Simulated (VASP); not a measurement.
Method: PBEsol GGA, VASP's PBE PAW potentials (set 64) (plane waves; VASP).

The input files of a VASP run:

File KPOINTS:
```
Automatic
0
gamma
 10 10 8
0 0 0
```

### INCAR
```
ALGO  =  Normal
EDIFF  =  1E-7
ENCUT  =  530
GGA  =  PS
IBRION  =  6
ISIF  =  3
ISMEAR  =  1
LASPH  =  T
LCHARG  =  F
LMAXMIX  =  4
LREAL  =  F
LWAVE  =  F
NELM  =  100
NFREE  =  2
NSW  =  1
POTIM  =  0.015
PREC  =  Accurate
SIGMA  =  0.1
SYSTEM  =  Br
```

### POSCAR
```
Br
1
    3.7384894205     0.0000000659     0.0000000000
   -1.8692440950     3.2376264979     0.0000000000
   -0.0000000000     0.0000000000     4.2677307567
Br
2
Direct
  0.3333330000   0.6666670000   0.2500000000
  0.6666670000   0.3333330000   0.7500000000
```

POTCAR, in this order: Br (PBE.64 set). Program: vasp_std.

Output

File OSZICAR:
```
...
   8 F= -.28196405E+01 E0= -.28186900E+01  d E =-.285134E-02
       N       E                     dE             d eps       ncg     rms          rms(c)
DAV:   1    -0.284009419167E+01   -0.20454E-01   -0.74727E-01  6296   0.543E+00    0.770E-01
DAV:   2    -0.282406546372E+01    0.16029E-01   -0.24369E-02  6647   0.112E+00    0.354E-01
DAV:   3    -0.281955980736E+01    0.45057E-02   -0.13311E-02  6665   0.739E-01    0.103E-01
DAV:   4    -0.281963502577E+01   -0.75218E-04   -0.69958E-04  6548   0.202E-01    0.587E-02
DAV:   5    -0.281963918569E+01   -0.41599E-05   -0.24298E-05  6846   0.429E-02    0.627E-03
DAV:   6    -0.281964014873E+01   -0.96304E-06   -0.14007E-06  6713   0.903E-03    0.266E-03
DAV:   7    -0.281964042766E+01   -0.27893E-06   -0.21657E-07  5552   0.420E-03    0.116E-03
DAV:   8    -0.281964047248E+01   -0.44819E-07   -0.72700E-08  3619   0.219E-03
   9 F= -.28196405E+01 E0= -.28186899E+01  d E =-.285166E-02
       N       E                     dE             d eps       ncg     rms          rms(c)
DAV:   1    -0.282877807141E+01   -0.91376E-02   -0.69246E-01  5621   0.566E+00    0.422E-01
DAV:   2    -0.282405358230E+01    0.47245E-02   -0.15629E-02  5993   0.940E-01    0.221E-01
DAV:   3    -0.282174536591E+01    0.23082E-02   -0.54741E-03  6029   0.417E-01    0.828E-02
DAV:   4    -0.282161526759E+01    0.13010E-03   -0.55500E-04  5969   0.160E-01    0.312E-02
DAV:   5    -0.282162333593E+01   -0.80683E-05   -0.11530E-04  6056   0.712E-02    0.510E-03
DAV:   6    -0.282161306628E+01    0.10270E-04   -0.86661E-06  5870   0.216E-02    0.225E-03
DAV:   7    -0.282160427220E+01    0.87941E-05   -0.90366E-07  6107   0.712E-03    0.321E-04
DAV:   8    -0.282160426325E+01    0.89489E-08   -0.95198E-08  3514   0.231E-03
  10 F= -.28216043E+01 E0= -.28206452E+01  d E =-.287713E-02
       N       E                     dE             d eps       ncg     rms          rms(c)
DAV:   1    -0.283475237443E+01   -0.13148E-01   -0.87010E-01  5612   0.574E+00    0.623E-01
DAV:   2    -0.282433878951E+01    0.10414E-01   -0.26336E-02  5870   0.108E+00    0.296E-01
DAV:   3    -0.282160355406E+01    0.27352E-02   -0.10297E-02  6093   0.523E-01    0.118E-01
DAV:   4    -0.282160617834E+01   -0.26243E-05   -0.36970E-04  5777   0.130E-01    0.294E-02
DAV:   5    -0.282160481100E+01    0.13673E-05   -0.17400E-05  6125   0.303E-02    0.561E-03
DAV:   6    -0.282160520057E+01   -0.38957E-06   -0.69501E-07  5993   0.602E-03    0.236E-03
DAV:   7    -0.282160530311E+01   -0.10255E-06   -0.91471E-08  4039   0.305E-03    0.355E-04
DAV:   8    -0.282160530532E+01   -0.22009E-08   -0.58997E-09  3334   0.732E-04
  11 F= -.28216053E+01 E0= -.28206463E+01  d E =-.287705E-02
       N       E                     dE             d eps       ncg     rms          rms(c)
DAV:   1    -0.281700100872E+01    0.46043E-02   -0.72966E-01  5474   0.535E+00    0.392E-01
DAV:   2    -0.281681786392E+01    0.18314E-03   -0.15171E-02  5873   0.899E-01    0.208E-01
DAV:   3    -0.281942245083E+01   -0.26046E-02   -0.52449E-03  6026   0.370E-01    0.739E-02
DAV:   4    -0.282059923889E+01   -0.11768E-02   -0.36975E-04  5918   0.118E-01    0.298E-02
DAV:   5    -0.282153624859E+01   -0.93701E-03   -0.10853E-04  6143   0.563E-02    0.408E-03
DAV:   6    -0.282155432328E+01   -0.18075E-04   -0.40276E-06  5771   0.144E-02    0.207E-03
DAV:   7    -0.282160136517E+01   -0.47042E-04   -0.30531E-07  4430   0.353E-03    0.162E-04
DAV:   8    -0.282160268382E+01   -0.13187E-05   -0.17013E-08  3322   0.111E-03    0.113E-04
DAV:   9    -0.282160262664E+01    0.57182E-07   -0.21674E-09  3169   0.388E-04
  12 F= -.28216026E+01 E0= -.28206433E+01  d E =-.287794E-02
       N       E                     dE             d eps       ncg     rms          rms(c)
DAV:   1    -0.283462604256E+01   -0.13023E-01   -0.95065E-01  5630   0.597E+00    0.621E-01
DAV:   2    -0.282435996590E+01    0.10266E-01   -0.27414E-02  5879   0.111E+00    0.295E-01
DAV:   3    -0.282160256414E+01    0.27574E-02   -0.10344E-02  6049   0.524E-01    0.117E-01
DAV:   4    -0.282160483064E+01   -0.22665E-05   -0.39395E-04  5726   0.133E-01    0.243E-02
DAV:   5    -0.282160156034E+01    0.32703E-05   -0.23456E-05  6047   0.312E-02    0.606E-03
DAV:   6    -0.282160204760E+01   -0.48726E-06   -0.10607E-06  5965   0.734E-03    0.183E-03
DAV:   7    -0.282160211072E+01   -0.63120E-07   -0.62098E-08  3925   0.246E-03
  13 F= -.28216021E+01 E0= -.28206428E+01  d E =-.287805E-02
       N       E                     dE             d eps       ncg     rms          rms(c)
DAV:   1    -0.282882360608E+01   -0.72216E-02   -0.62606E-01  6506   0.532E+00    0.255E-01
DAV:   2    -0.282623230362E+01    0.25913E-02   -0.19873E-02  6686   0.110E+00    0.151E-01
DAV:   3    -0.282203040677E+01    0.42019E-02   -0.20529E-03  7037   0.255E-01    0.495E-02
DAV:   4    -0.282039661028E+01    0.16338E-02   -0.61275E-04  6902   0.140E-01    0.130E-02
DAV:   5    -0.282023795614E+01    0.15865E-03   -0.32206E-05  6710   0.387E-02    0.436E-03
DAV:   6    -0.282022661777E+01    0.11338E-04   -0.11198E-06  6962   0.816E-03    0.140E-03
DAV:   7    -0.282021624821E+01    0.10370E-04   -0.53786E-08  4240   0.172E-03    0.485E-04
DAV:   8    -0.282021226722E+01    0.39810E-05   -0.12193E-08  3676   0.840E-04    0.167E-04
DAV:   9    -0.282021224609E+01    0.21125E-07   -0.14287E-09  3394   0.326E-04
  14 F= -.28202122E+01 E0= -.28192189E+01  d E =-.298014E-02
       N       E                     dE             d eps       ncg     rms          rms(c)
DAV:   1    -0.281903216599E+01    0.11801E-02   -0.60015E-01  5930   0.469E+00    0.154E-01
DAV:   2    -0.282027351223E+01   -0.12413E-02   -0.15441E-02  6365   0.882E-01    0.574E-02
DAV:   3    -0.282021617637E+01    0.57336E-04   -0.20097E-04  6983   0.109E-01    0.177E-02
DAV:   4    -0.282021252818E+01    0.36482E-05   -0.19457E-05  6793   0.299E-02    0.538E-03
DAV:   5    -0.282021247429E+01    0.53890E-07   -0.98806E-07  6893   0.772E-03
  15 F= -.28202125E+01 E0= -.28192192E+01  d E =-.297996E-02
       N       E                     dE             d eps       ncg     rms          rms(c)
DAV:   1    -0.281769356057E+01    0.25190E-02   -0.56874E-01  2086   0.503E+00    0.118E-01
DAV:   2    -0.281922860005E+01   -0.15350E-02   -0.15172E-02  2404   0.974E-01    0.456E-02
DAV:   3    -0.281927310080E+01   -0.44501E-04   -0.10068E-04  2497   0.932E-02    0.278E-02
DAV:   4    -0.281936861737E+01   -0.95517E-04   -0.46107E-05  2497   0.467E-02    0.413E-03
DAV:   5    -0.281937660210E+01   -0.79847E-05   -0.40530E-06  2458   0.152E-02    0.291E-03
DAV:   6    -0.281938447915E+01   -0.78770E-05   -0.26423E-07  1947   0.376E-03    0.164E-03
DAV:   7    -0.281938994393E+01   -0.54648E-05   -0.13257E-07  1496   0.273E-03    0.167E-04
DAV:   8    -0.281939100721E+01   -0.10633E-05   -0.15546E-08  1328   0.111E-03    0.201E-04
DAV:   9    -0.281939127953E+01   -0.27232E-06   -0.13428E-09  1274   0.324E-04    0.452E-05
DAV:  10    -0.281939139243E+01   -0.11290E-06   -0.23662E-10  1226   0.130E-04    0.230E-05
DAV:  11    -0.281939138416E+01    0.82736E-08   -0.41498E-11  1193   0.548E-05
  16 F= -.28193914E+01 E0= -.28183774E+01  d E =-.304185E-02
       N       E                     dE             d eps       ncg     rms          rms(c)
DAV:   1    -0.281697275418E+01    0.24186E-02   -0.97412E-01  2098   0.640E+00    0.185E-01
DAV:   2    -0.281941207607E+01   -0.24393E-02   -0.25115E-02  2332   0.120E+00    0.641E-02
DAV:   3    -0.281940246973E+01    0.96063E-05   -0.14596E-04  2482   0.114E-01    0.377E-02
DAV:   4    -0.281939197418E+01    0.10496E-04   -0.37430E-05  2425   0.448E-02    0.514E-03
DAV:   5    -0.281939134890E+01    0.62529E-06   -0.47861E-06  2389   0.161E-02    0.423E-03
DAV:   6    -0.281939143221E+01   -0.83316E-07   -0.22153E-07  2076   0.391E-03
  17 F= -.28193914E+01 E0= -.28183775E+01  d E =-.304191E-02
```

OUTCAR:
```
------------------------ aborting loop because EDIFF is reached ----------------------------------------
  FORCE on cell =-STRESS in cart. coord.  units (eV):
  Direction    XX          YY          ZZ          XY          YZ          ZX
  --------------------------------------------------------------------------------------
  Total        0.0191136      0.0191135      0.0111761      0.0000000      0.0000000      0.0000000
  in kB        0.5928326      0.5928325      0.3466404      0.0000001      0.0000000      0.0000000
  external PRESSURE =       0.5107685 kB  Pullay stress =       0.0000000 kB
  volume of cell :       51.66
      direct lattice vectors                 reciprocal lattice vectors
     3.738489421  0.000000066  0.000000000     0.267487714  0.154434068  0.000000000
    -1.869244095  3.237626498  0.000000000    -0.000000005  0.308868237  0.000000000
     0.000000000  0.000000000  4.267730757     0.000000000  0.000000000  0.234316562
 POSITION                                       TOTAL-FORCE (eV/Angst)
 -----------------------------------------------------------------------------------
     -0.00000      2.15842      1.05193        -0.000000      0.000000      0.082321
      1.86925      1.07921      3.20080         0.000000     -0.000000     -0.082321
 -----------------------------------------------------------------------------------
    total drift:                               -0.000351      0.000203      0.000073
  FREE ENERGIE OF THE ION-ELECTRON SYSTEM (eV)
  ---------------------------------------------------
  free  energy   TOTEN  =        -2.8193914322 eV

  energy  without entropy=       -2.8163495213  energy(sigma->0) =       -2.81837746

   1 f  =    5.791987 THz    36.392128 2PiTHz  193.199891 cm-1    23.953723 meV
             X         Y         Z           dx          dy          dz
     -0.000001  2.158419  1.066933     0.000000    0.000000    0.707107
      1.869247  1.079208  3.200798    -0.000000    0.000000   -0.707107

   2 f  =    0.000000 THz     0.000000 2PiTHz    0.000002 cm-1     0.000000 meV
             X         Y         Z           dx          dy          dz
     -0.000001  2.158419  1.066933    -0.621015    0.338143   -0.000000
      1.869247  1.079208  3.200798    -0.621015    0.338143    0.000000

   3 f  =    0.000000 THz     0.000000 2PiTHz    0.000001 cm-1     0.000000 meV
             X         Y         Z           dx          dy          dz
     -0.000001  2.158419  1.066933    -0.338143   -0.621015   -0.000000
      1.869247  1.079208  3.200798    -0.338143   -0.621015    0.000000

   4 f  =    0.000000 THz     0.000000 2PiTHz    0.000000 cm-1     0.000000 meV
             X         Y         Z           dx          dy          dz
     -0.000001  2.158419  1.066933     0.000000    0.000000    0.707107
      1.869247  1.079208  3.200798    -0.000000    0.000000    0.707107

   5 f/i=    3.326118 THz    20.898613 2PiTHz  110.947338 cm-1    13.755711 meV
             X         Y         Z           dx          dy          dz
     -0.000001  2.158419  1.066933    -0.392624    0.588087    0.000000
      1.869247  1.079208  3.200798     0.392624   -0.588087    0.000000

   6 f/i=    3.326118 THz    20.898617 2PiTHz  110.947363 cm-1    13.755714 meV
             X         Y         Z           dx          dy          dz
     -0.000001  2.158419  1.066933    -0.588087   -0.392624    0.000000
      1.869247  1.079208  3.200798     0.588087    0.392624    0.000000

 ELASTIC MODULI CONTR FROM IONIC RELAXATION (kBar)
 Direction    XX          YY          ZZ          XY          YZ          ZX
 --------------------------------------------------------------------------------
 XX          -0.0000     -0.0000     -0.0000     -0.0000      0.0000     -0.0000
 YY          -0.0000     -0.0000     -0.0000     -0.0000      0.0000     -0.0000
 ZZ          -0.0000     -0.0000     -0.0000     -0.0000      0.0000     -0.0000
 XY          -0.0000     -0.0000     -0.0000     -0.0000      0.0000     -0.0000
 YZ           0.0000      0.0000      0.0000      0.0000      0.0000      0.0000
 ZX          -0.0000     -0.0000     -0.0000     -0.0000      0.0000     -0.0000
 --------------------------------------------------------------------------------

 TOTAL ELASTIC MODULI (kBar)
 Direction    XX          YY          ZZ          XY          YZ          ZX
 --------------------------------------------------------------------------------
 XX         413.1250    209.9690    328.4320      0.0001      0.0000     -0.0000
 YY         209.9690    413.1248    328.4319      0.0001      0.0000      0.0000
 ZZ         328.4320    328.4319   1017.2267      0.0001      0.0000     -0.0000
 XY           0.0001      0.0001      0.0001    101.5780     -0.0000      0.0000
 YZ           0.0000      0.0000      0.0000      0.0000   -438.9983     -0.0001
 ZX          -0.0000      0.0000     -0.0000      0.0000     -0.0001   -438.9984
 --------------------------------------------------------------------------------
```
(Selected blocks of OUTCAR.)

Finite-difference elastic constants of metals are sensitive to mesh and smearing; shear constants can be off by tens of GPa.

The structure was generated: Br was put into the hcp type (P6_3/mmc), which need not be its known phase. It was relaxed first, but is no minimum: two modes at Γ are imaginary and the YZ and ZX shear moduli are negative. The moduli hold no contribution from ionic relaxation. The energy, stress and forces shown from OUTCAR are those of the last displaced geometry, not of the relaxed structure.
